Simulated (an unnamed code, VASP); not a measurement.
# Te2Pd: VASP beside the unnamed code, part 2 of 2

Aim: how closely do two programs agree when they are given the same cell, functional and k mesh? The cell is taken from a series of runs on this material, whose earlier steps may have relaxed, scaled, displaced or heated it; both programs get it as it stands.

VASP 6.6.1 and the unnamed code.

So far: The starting structure; VASP: zone-centre phonons, LDA.

### 3. The unnamed code: zone-centre phonons, LDA

Level of this step: the unnamed code beside VASP: Kohn-Sham DFT, plane waves, LDA (unnamed code).

The unnamed code runs on its PAW soft_1 files.

The same cell, functional (in two slightly different forms), mesh and smearing now go to the unnamed code, which takes its cutoff from its data sets.

Input file input.yaml:

```yaml
crystal:
  lattice:
    - [3.6378678587, 0.0, 0.0]
    - [-1.8189339293, 3.1504859813, 0.0]
    - [0.0, 0.0, 31.0]
  atoms:
    - { symbol: Pd, position: [0.3333333333, 0.6666666667, 0.3225806452] }
    - { symbol: Te, position: [0.6666666667, 0.3333333333, 0.3756611711] }
    - { symbol: Te, position: [0.6666666667, 0.3333333333, 0.2695001193] }
  periodic: [true, true, false]
kpoints:
  mp_grid: { grid: [15, 15, 1] }
hamiltonian:
  xc: lda
  pseudopotentials: { kind: paw, paw: { folder: soft_1 }, xc_functional: pbe }
scf:
  occupations: { method: methfessel_paxton, width: 0.2 }
output:
  eigenvalues: true
phonons:
  method: dfpt
```

Launch:

```
$ dft run input.yaml --threads 4 --pin off --max-ram 16384MiB --backend cpu --events-out ev --progress --plain --runs-dir out
```

Numbers of over 12 decimals in the logs are rounded to 6 here.

What it wrote:

```text
Warning: crystal.symmetry: narrowed to the stabiliser of the run's FFT grids — unitary ops 12 → 6. A phonons.method: dfpt run fills in the rows of the dynamical matrix that it does not solve by its symmetry operations, which is exact only for operations that map its FFT grids onto themselves: filled in by any other, the frequencies could depend on the order in which like atoms are typed, or, by more than the grids' own error, on where the crystal sits among the grids' points. Excluded: 6 operations. The run can therefore solve more perturbations, solve them on more k-points, or both, and cost more. [rest of the remark cut]
Engine: dft, aarch64-unknown-linux-gnu
Pseudopotentials: kind: paw
Pseudopotential: Pd, paw, valence charge 18, recommended cutoff 420 eV (normal), soft_1/Pd.paw
Pseudopotential: Te, paw, valence charge 16, recommended cutoff 420 eV (normal), soft_1/Te.paw
Functional definition: SPW92
  exchange = slater_x
  correlation = pw_c
Crystal: 3 atoms, lattice volume = 355.293 Å³
Basis set: ecut = 420 eV, 6835 PW (Γ), exchange–correlation on 50×50×432 points (8 copies of the dense FFT grid, shifted against one another)
Bands: 30, of which v1, the nominal top of the filled ones, is band 25 counted from 1 (24 counted from 0)
Symmetry: 12 space group operations
k-points: 64 of 225 (irreducible under 2 space group operations, time reversal used)
Non-local potential: Pd, projectors of the file, l = 0: 2, l = 1: 2, l = 2: 2, l = 3: 1
Non-local potential: Te, projectors of the file, l = 0: 2, l = 1: 2, l = 2: 2, l = 3: 1
PAW form: soft (Blöchl's): semilocal exchange-correlation on the pseudo side does not see the compensation charge
PAW frozen core: Pd, regenerated for the run's functional, and the local potential with it (the file was generated under x = pbe(κ = 0.804, μ = 0.219515), c = pbe(β = 0.066725))
PAW frozen core: Te, regenerated for the run's functional, and the local potential with it (the file was generated under x = pbe(κ = 0.804, μ = 0.219515), c = pbe(β = 0.066725))
PAW one-centre angular grid: Pd, 590 points (default); XC on 64 Gauss nodes
PAW one-centre angular grid: Te, 590 points (default); XC on 64 Gauss nodes
Initial density: superposition of atomic densities (neutral atoms: chi_scale 0, normalization atom)
Initial wavefunctions: pseudopotential atomic-orbital guess
Functional: x = slater, c = lda
SCF iter   1: F=—  HF=-20502.247836 eV  |F-HF|=—  |Δ(HF+E_count)|=         —  Δρ=6.31e-2  dr2=2.22e1  ethr=3.10e-3  ⟨swp⟩=16.5  Hψ=14253  notcnv=0
preconditioner: auto → LDOS  [metal: Δε(μ)=0.055 eV  Ē_g=7.862 eV  σ=0.200 eV  W_gap=0.23  n_scr=18 (ndim 8)  ℏωp=9.2 eV  f_vac=0.757  D(μ)=3.65/eV (n_scr^D=12)  β→1.0]
SCF iter   2: F=—  HF=-20500.122363 eV  |F-HF|=—  |Δ(HF+E_count)|=    2.13e0  S|Δr|=    0.00e0  Δρ=1.92e-2  dr2=4.29e0  ethr=3.10e-3  ⟨swp⟩=4.2  Hψ=5403  notcnv=0  defer=3
SCF iter   3: F=—  HF=-20499.747660 eV  |F-HF|=—  |Δ(HF+E_count)|=   3.75e-1  S|Δr|=    0.00e0  Δρ=2.39e-2  dr2=2.22e0  ethr=3.10e-3  ⟨swp⟩=4.7  Hψ=5562  notcnv=0  defer=13
SCF iter   4: F=—  HF=-20499.285519 eV  |F-HF|=—  |Δ(HF+E_count)|=   4.62e-1  S|Δr|=    0.00e0  Δρ=3.99e-3  dr2=2.09e-1  ethr=3.10e-3  ⟨swp⟩=4.0  Hψ=4644  notcnv=0  defer=13
SCF iter   5: F=—  HF=-20499.265452 eV  |F-HF|=—  |Δ(HF+E_count)|=   2.01e-2  S|Δr|=    0.00e0  Δρ=9.25e-4  dr2=7.37e-3  ethr=4.18e-4  ⟨swp⟩=2.6  Hψ=3732  notcnv=0  defer=15
SCF iter   6: F=—  HF=-20499.265818 eV  |F-HF|=—  |Δ(HF+E_count)|=   3.66e-4  S|Δr|=    0.00e0  Δρ=2.79e-4  dr2=5.16e-4  ethr=1.47e-5  ⟨swp⟩=3.2  Hψ=3648  notcnv=0  defer=15
SCF iter   7: F=—  HF=-20499.265931 eV  |F-HF|=—  |Δ(HF+E_count)|=   1.12e-4  S|Δr|=    0.00e0  Δρ=7.64e-5  dr2=4.31e-5  ethr=1.03e-6  ⟨swp⟩=3.2  Hψ=3755  notcnv=0  defer=15
SCF iter   8: F=—  HF=-20499.265937 eV  |F-HF|=—  |Δ(HF+E_count)|=   6.36e-6  S|Δr|=    0.00e0  Δρ=1.91e-5  dr2=2.57e-6  ethr=8.62e-8  ⟨swp⟩=3.2  Hψ=3491  notcnv=0  defer=15
SCF iter   9: F=—  HF=-20499.266013 eV  |F-HF|=—  |Δ(HF+E_count)|=   7.58e-5  S|Δr|=    0.00e0  Δρ=5.04e-6  dr2=1.65e-7  ethr=5.15e-9  ⟨swp⟩=3.6  Hψ=4090  notcnv=0  defer=17
SCF iter  10: F=—  HF=-20499.266013 eV  |F-HF|=—  |Δ(HF+E_count)|=   7.66e-8  S|Δr|=    0.00e0  Δρ=1.40e-6  dr2=6.74e-9  ethr=3.29e-10  ⟨swp⟩=3.1  Hψ=3853  notcnv=0  defer=17
SCF iter  11: F=—  HF=-20499.266013 eV  |F-HF|=—  |Δ(HF+E_count)|=   1.86e-8  S|Δr|=    0.00e0  Δρ=4.28e-7  dr2=5.60e-10  ethr=1.35e-11  ⟨swp⟩=3.6  Hψ=4808  notcnv=0  defer=17
SCF iter  12: F=—  HF=-20499.266013 eV  |F-HF|=—  |Δ(HF+E_count)|=   2.67e-9  S|Δr|=    0.00e0  Δρ=6.38e-8  dr2=1.69e-11  ethr=1.12e-12  ⟨swp⟩=2.8  Hψ=3945  notcnv=0  defer=17
SCF iter  13: F=-20499.266013 eV  HF=-20499.266013 eV  |F-HF|=1.06e-10  |Δ(HF+E_count)|=   1.35e-9  S|Δr|=    0.00e0  Δρ=3.29e-8  dr2=4.60e-12  ethr=1.00e-12  ⟨swp⟩=19.3  Hψ=16343  notcnv=0
SCF 1 converged in 13 iterations: F = -20499.266013 eV  dr2 = 4.60e-12
  greatest PAW one-centre occupation: 0.999 electrons in one spin orbital (limit 2), on the Te atom at site 2 (counted from 0), in its partial waves of l = 2
DFPT response loops at Γ: preconditioner auto → none (partly filled bands, converged f_vac=0.759); β = 0.50; Broyden in place of MSR1
SCF converged after 13 iterations
Stability not checked: this state was not tested for a lower state beside it, because cold or Methfessel-Paxton smearing, or corrected tetrahedra, fill the levels in a way that the test cannot read (fill_not_monotonic; see scf.lower_state_search)
Free energy (F): -20499.266013 eV
Harris-Foulkes:  -20499.266013 eV  (|F-HF|=1.06e-10)
Internal energy: -20499.256468 eV  (E = F + TS)
E sigma→0 (E₀):  -20499.263627 eV
Entropy (-TS):   -0.009544 eV (-3.181 meV/atom)
Fermi energy:    -4.691622 eV
Step filling:    the computed levels leave a gap of 0.0057 eV = 0.0 smearing widths at the electron count; against every level under it full and every level over it empty, smearing changes F+E_penalty+E_count by -5.063 meV and its σ→0 estimate by -2.676 meV
--- Per-component energies (eV) ---
  E_band       = -1560.868219
  E_kinetic    = 797.256692
  E_local      = -126444.738117  (includes V_loc(G=0)·N_el)
  E_nonlocal   = 517.991422
  E_hartree    = 62586.157819
  E_xc         = -382.807194
  E_vxc        = -381.402137  (∫ρ·V_xc dr)
  E_paw        = -12718.855356  (= ΣΔE_a)
  E_vpaw       = -1222.292172  (= ΣTr[D̂ρ^β])
  E_aug_tail   = 0.000337  (compensation charges beyond the density's cutoff)
  E_ewald      = 55143.699910
  E_core_change = 2.038019  (= ΣΔE_core)
  E_smearing   = -0.009544  (= −TS)
  E_closure    = -0.000000  (closes the sum)
  Σ components = -20499.266013   (vs F -20499.266013, Δ=0.00e0)
--- Band table (eV; the first three rows and the last of 64) ---
  k-point 0: bands = [... 21 lower, -7.4831, -6.4500, -3.0762, -3.0762, -2.9770, -2.9770, -1.0152 (-1.0155°), -0.4325, ... 1 higher]
  k-point 1: bands = [... 21 lower, -7.4972, -6.3571, -3.4888, -3.3178, -3.2202, -2.9897, -0.8984 (-0.8988°), -0.3624, ... 1 higher]
  k-point 2: bands = [... 21 lower, -7.5512, -6.1335, -4.3337, -4.0653, -3.5930, -3.0244, -0.6708 (-0.6713°), -0.1640, ... 1 higher]
  k-point 63: bands = [... 21 lower, -7.7774, -7.1777, -6.6932, -5.9424, -4.6953, -3.5715, -0.6908, 1.0645, ... 1 higher]
  ° read free of the cell's end (the report's vacuum.weakly_bound_levels)
--- Phonons (Γ-DFPT): 6 representative perturbations + reference, on 64 of 225 k-points (Σ response iterations 29) ---
  ASR residual: 1.034e-4 → 0.000e0 eV/Å²; symmetrization residual: 4.693e-5 eV/Å²
  The last average, over the group as it would stand without the narrowing to the FFT grids, took up to 5.174e-6 eV/Å² of the zone centre's force constants
  ASR residual per site (eV/Å²): 1.03e-4 8.57e-6 1.72e-5
  Γ frequencies (cm⁻¹): 0.00 0.00 0.00 91.66 91.66 128.59 148.62 148.62 155.93
  non-analytic LO–TO correction: not included (Born effective charges unavailable; polar crystals: no LO–TO splitting at Γ)
```

It took 3.3 min on 4 threads of Arm Neoverse V1, shared host; peak memory 2.1 GiB.

### 4. Comparison

Known differences besides the potentials themselves: the unnamed code cuts the interaction across the vacuum, VASP repeats the sheet without a dipole correction; the data sets hold 50 valence electrons in the unnamed code (on its PAW soft_1 files) and 22 in VASP; the cutoff is 420 eV in the unnamed code and 500 eV in VASP; VASP's log shows a relativistic correction to its local exchange, the unnamed code's none. Total energies have different zeros and are not compared.

The two programs side by side:

```
                  quantity  unnamed  VASP  difference
optical mode 1 to 2 (cm⁻¹)    91.7   92.0     -0.33 %
     optical mode 3 (cm⁻¹)   128.6  129.3     -0.51 %
optical mode 4 to 5 (cm⁻¹)   148.6  149.3     -0.45 %
     optical mode 6 (cm⁻¹)   155.9  156.5     -0.37 %
```

Modes are paired by rising frequency, not by their patterns, so a pair may set unlike modes beside each other; they are those without the splitting of longitudinal modes. Where the cell holds vacuum, a pressure given here is an average over it and none of the material.

### 5. What came out

| Item | Value |
| --- | --- |
| r.m.s. difference of the optical zone-centre modes, each program's sorted by frequency (zone-centre phonons, LDA) | 0.56 cm⁻¹ |
| difference in optical mode 3 (zone-centre phonons, LDA) | -0.5 % |

The r.m.s. difference of the optical zone-centre modes, each program's sorted by frequency is 0.56 cm⁻¹ (zone-centre phonons, LDA). The data sets hold unlike numbers of valence electrons (50 in the unnamed code and 22 in VASP), so part of the differences may come from the potentials. Among the rows given in per cent, the largest difference of the zone-centre phonons, LDA pair is in optical mode 3, -0.5 %. How closely two codes agree says nothing of how well the functional describes the real material.

[Lines on the potential files, build, host, timing and source positions are cut from VASP's logs without a mark.]

[Logs are printed without paths, hosts, clocks, repeated set-up lines and the standing remarks that a program may print on its own settings, such as how far it seeks lower states.]

[Hosts, paths, dates, database ids (printed as entryN), source tags and the programs' standing remarks are cut or masked in the printed files.]

[VASP runs that did not converge can be left out without a line of their own.]
